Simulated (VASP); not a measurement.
The cell holds one BAs (zinc blende) (110) slab, with vacuum along c, ions free to move until forces fall under 0.03 eV/Å, no reconstruction beyond this cell, dipole correction on. Ionisation potential and electron affinity count from the cell's own band edges, surface states included.

Consider the following.

```xyz
12
Lattice="4.8164 0.0000 0.0000 0.0000 3.4057 0.0000 0.0000 0.0000 25.3314" Properties=species:S:1:pos:R:3 pbc="T T T"
B      4.5827     0.0000    16.5399
B      2.4691     1.7029    15.2380
B      0.0581     0.0000    13.5040
B      2.4663     1.7029    11.8274
B      0.0608     0.0000    10.0935
B      2.1745     1.7029     8.7916
As     1.2888     0.0000    15.2240
As     3.5814     1.7029    17.0955
As     1.2651     0.0000    11.7982
As     3.6733     1.7029    13.5332
As     1.1732     0.0000     8.2359
As     3.6970     1.7029    10.1074
```

Method: PBE GGA, VASP's PBE PAW potentials (set 64) (plane waves; VASP 6.6.1). Run with 450 eV cut-off, 4×6×1 Γ-centred mesh, Gaussian smearing of 0.050 eV, potentials B As.

Slab and bulk use different k-meshes, so the surface energy is good to a few per cent at best.

Question: Predict its surface energy, ionisation potential, electron affinity.

Answer: 
```
Item                     Result
--------------------  ---------
surface energy        1.47 J/m²
ionisation potential    5.15 eV
electron affinity       4.73 eV
```

The cell is a thin slab with vacuum, built from BAs (zinc blende): (110) face.
